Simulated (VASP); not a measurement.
Computed with PBE GGA, VASP's PBE PAW potentials (set 64) (plane waves; VASP).

Input for VASP

File KPOINTS:
```
Automatic mesh
0
Gamma
6 4 1
0 0 0
```

POSCAR:
```
NaH(110) slab
1
    3.4128628243     0.0000000000     0.0000000000
    0.0000000000     4.8265170216     0.0000000000
    0.0000000000     0.0000000000    31.8999197207
Na H
10 10
Direct
  0.0000000000   0.0000000000   0.2627491155
  0.5000000000   0.5000000000   0.3094410505
  0.0000000000   0.0000000000   0.3665450831
  0.5000000000   0.5000000000   0.4194556537
  0.0000000000   0.0000000000   0.4731900480
  0.5000000000   0.5000000000   0.5268099520
  0.0000000000   0.0000000000   0.5805443463
  0.5000000000   0.5000000000   0.6334549169
  0.0000000000   0.0000000000   0.6905589495
  0.5000000000   0.5000000000   0.7372508845
  0.5000000000   0.0000000000   0.3109952394
  0.0000000000   0.5000000000   0.2605148869
  0.5000000000   0.0000000000   0.4195003348
  0.0000000000   0.5000000000   0.3660530648
  0.5000000000   0.0000000000   0.5267369945
  0.0000000000   0.5000000000   0.4732630055
  0.5000000000   0.0000000000   0.6339469352
  0.0000000000   0.5000000000   0.5804996652
  0.5000000000   0.0000000000   0.7394851131
  0.0000000000   0.5000000000   0.6890047606
```

### INCAR
```
SYSTEM = NaH(110) slab
PREC = Normal
ENCUT = 400
EDIFF = 1E-6
NELM = 100
ALGO = Normal
LREAL = Auto
LASPH = .TRUE.
ISMEAR = 0
SIGMA = 0.05
GGA = PE
LWAVE = .FALSE.
LCHARG = .FALSE.
NELMIN = 4
LDIPOL = .TRUE.
IDIPOL = 3
DIPOL = 0.5 0.5 0.5
LVHAR = .TRUE.
LORBIT = 11
```

POTCAR, in this order: Na_pv H (PBE.64 set). Program: vasp_std. Read from the step before: WAVECAR.

### Question
What will the output report for the number of irreducible k-points (NKPTS), largest plane-wave count, number of space-group operations, FFT grid (NGX, NGY, NGZ)?

### Answer

| Quantity | Result |
|---|---|
| number of irreducible k-points (NKPTS) | 12 |
| largest plane-wave count | 9597 |
| number of space-group operations | 8 |
| FFT grid (NGX, NGY, NGZ) | 18 × 24 × 160 |

The cell is a thin slab with vacuum, built from NaH (rock salt): (110) face.
